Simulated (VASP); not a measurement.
These are PBE GGA, VASP's PBE PAW potentials (set 64) (plane waves; VASP) values and carry that method's errors.

VASP input:

KPOINTS:
```
Automatic mesh
0
G
  13 13 13
```

**POSCAR**
```
TiN
1
    0.0000000000     2.1200000000     2.1200000000
    2.1200000000     0.0000000000     2.1200000000
    2.1200000000     2.1200000000     0.0000000000
Ti N
1 1
Direct
  0.0000000000   0.0000000000   0.0000000000
  0.5000000000   0.5000000000   0.5000000000
```

INCAR:
```
# general
SYSTEM =TiN
PREC   =Accurate
ENCUT  =530   # plane-wave cut-off (eV)
LREAL  =.FALSE.   # projection in real space or not
LASPH  =.TRUE.

# electronic loop
EDIFF  =1E-6   # SCF stop (eV)
NELM   =100   # most electronic steps
ALGO   =Normal   # blocked Davidson
LMAXMIX=4   # l cut-off of mixed one-centre charges

# smearing
ISMEAR =1
SIGMA  =0.1

# functional
GGA    =PE   # PBE

# ions
IBRION =2   # conjugate gradients
NSW    =60
ISIF   =3
EDIFFG =-0.01

# output
LWAVE  =.FALSE.
LCHARG =.FALSE.
```

POTCAR, in this order: Ti_sv N (PBE.64 set). Program: vasp_std.

The run wrote:

File OSZICAR:
```
       N       E                     dE             d eps       ncg     rms          rms(c)
DAV:   1     0.143415837311E+03    0.14342E+03   -0.90682E+03  2016   0.171E+03
DAV:   2    -0.114506315840E+02   -0.15487E+03   -0.14776E+03  2132   0.418E+02
DAV:   3    -0.241499705659E+02   -0.12699E+02   -0.12307E+02  2404   0.118E+02
DAV:   4    -0.247874958999E+02   -0.63753E+00   -0.63651E+00  2836   0.259E+01
DAV:   5    -0.248071083790E+02   -0.19612E-01   -0.19611E-01  2580   0.384E+00    0.185E+01
DAV:   6    -0.199533110036E+02    0.48538E+01   -0.31631E+01  2456   0.715E+01    0.666E+00
DAV:   7    -0.196679676776E+02    0.28534E+00   -0.33942E+00  2392   0.237E+01    0.487E+00
DAV:   8    -0.197226055395E+02   -0.54638E-01   -0.99125E-01  2196   0.145E+01    0.338E+00
DAV:   9    -0.196433228481E+02    0.79283E-01   -0.20567E-01  2188   0.705E+00    0.114E+00
DAV:  10    -0.196388287404E+02    0.44941E-02   -0.72153E-02  2184   0.398E+00    0.510E-01
DAV:  11    -0.196374781346E+02    0.13506E-02   -0.67576E-03  2324   0.113E+00    0.145E-01
DAV:  12    -0.196373731606E+02    0.10497E-03   -0.11208E-03  2680   0.537E-01    0.423E-02
DAV:  13    -0.196373612023E+02    0.11958E-04   -0.16969E-04  2568   0.193E-01    0.143E-02
DAV:  14    -0.196373604807E+02    0.72166E-06   -0.74252E-06  2340   0.369E-02
   1 F= -.19637360E+02 E0= -.19637125E+02  d E =-.196374E+02
       N       E                     dE             d eps       ncg     rms          rms(c)
DAV:   1    -0.196717334282E+02   -0.34372E-01   -0.89993E-01  2024   0.155E+01    0.181E+00
DAV:   2    -0.196400041994E+02    0.31729E-01   -0.13478E-01  2172   0.590E+00    0.506E-01
DAV:   3    -0.196359304225E+02    0.40738E-02   -0.24708E-02  2412   0.143E+00    0.189E-01
DAV:   4    -0.196360283618E+02   -0.97939E-04   -0.72835E-03  2136   0.992E-01    0.118E-01
DAV:   5    -0.196365139355E+02   -0.48557E-03   -0.94471E-04  3068   0.305E-01    0.772E-02
DAV:   6    -0.196366271793E+02   -0.11324E-03   -0.12437E-04  2252   0.916E-02    0.745E-02
DAV:   7    -0.196369078004E+02   -0.28062E-03   -0.48496E-04  2800   0.187E-01    0.133E-02
DAV:   8    -0.196369123144E+02   -0.45140E-05   -0.92333E-05  2580   0.692E-02    0.116E-02
DAV:   9    -0.196369139195E+02   -0.16050E-05   -0.38385E-06  2348   0.174E-02    0.914E-03
DAV:  10    -0.196369136318E+02    0.28767E-06   -0.28167E-06  1720   0.169E-02
   2 F= -.19636914E+02 E0= -.19636687E+02  d E =0.446849E-03
       N       E                     dE             d eps       ncg     rms          rms(c)
DAV:   1    -0.196488621662E+02   -0.11948E-01   -0.27972E-01  2024   0.857E+00    0.100E+00
DAV:   2    -0.196389496299E+02    0.99125E-02   -0.39119E-02  2160   0.322E+00    0.281E-01
DAV:   3    -0.196377305620E+02    0.12191E-02   -0.72863E-03  2388   0.768E-01    0.103E-01
DAV:   4    -0.196377560520E+02   -0.25490E-04   -0.21778E-03  2164   0.550E-01    0.663E-02
DAV:   5    -0.196379105321E+02   -0.15448E-03   -0.30121E-04  3068   0.176E-01    0.412E-02
DAV:   6    -0.196379468727E+02   -0.36341E-04   -0.39584E-05  2196   0.564E-02    0.426E-02
DAV:   7    -0.196380340650E+02   -0.87192E-04   -0.14084E-04  2888   0.107E-01    0.666E-03
DAV:   8    -0.196380357312E+02   -0.16662E-05   -0.24153E-05  2580   0.346E-02    0.577E-03
DAV:   9    -0.196380361693E+02   -0.43817E-06   -0.76060E-07  1348   0.848E-03
   3 F= -.19638036E+02 E0= -.19637804E+02  d E =-.675689E-03
```

OUTCAR:
```
------------------------ aborting loop because EDIFF is reached ----------------------------------------
  FORCE on cell =-STRESS in cart. coord.  units (eV):
  Direction    XX          YY          ZZ          XY          YZ          ZX
  --------------------------------------------------------------------------------------
  Total       -0.0159522     -0.0159522     -0.0159522     -0.0000000      0.0000000      0.0000000
  in kB       -1.3325590     -1.3325590     -1.3325590     -0.0000000      0.0000000      0.0000000
  external PRESSURE =      -1.3325590 kB  Pullay stress =       0.0000000 kB
  volume of cell :       19.18
      direct lattice vectors                 reciprocal lattice vectors
     0.000000000  2.124570932  2.124570932    -0.235341636  0.235341636  0.235341636
     2.124570932  0.000000000  2.124570932     0.235341636 -0.235341636  0.235341636
     2.124570932  2.124570932  0.000000000     0.235341636  0.235341636 -0.235341636
 POSITION                                       TOTAL-FORCE (eV/Angst)
 -----------------------------------------------------------------------------------
      0.00000      0.00000      0.00000        -0.000000      0.000000     -0.000000
      2.12457      2.12457      2.12457         0.000000     -0.000000      0.000000
 -----------------------------------------------------------------------------------
    total drift:                                0.000000     -0.000000     -0.000000
  FREE ENERGIE OF THE ION-ELECTRON SYSTEM (eV)
  ---------------------------------------------------
  free  energy   TOTEN  =       -19.6380361693 eV

  energy  without entropy=      -19.6373402144  energy(sigma->0) =      -19.63780418

 reached required accuracy - stopping structural energy minimisation
```
(Selected blocks of OUTCAR.)

### CONTCAR
```
TiN
   1.00000000000000
     0.0000000000000000    2.1245709322418338    2.1245709322418338
     2.1245709322418338    0.0000000000000000    2.1245709322418338
     2.1245709322418338    2.1245709322418338    0.0000000000000000
  Ti              N
     1     1
Direct
     0.0000000000000000    0.0000000000000000    0.0000000000000000
     0.5000000000000000    0.5000000000000000    0.5000000000000000
```

The compound is TiN in the rock salt structure. This run relaxes it. Symmetry was kept, so distortions that lower it aren't found. The electron count is odd and the run is not spin-polarised, which forces a metal.
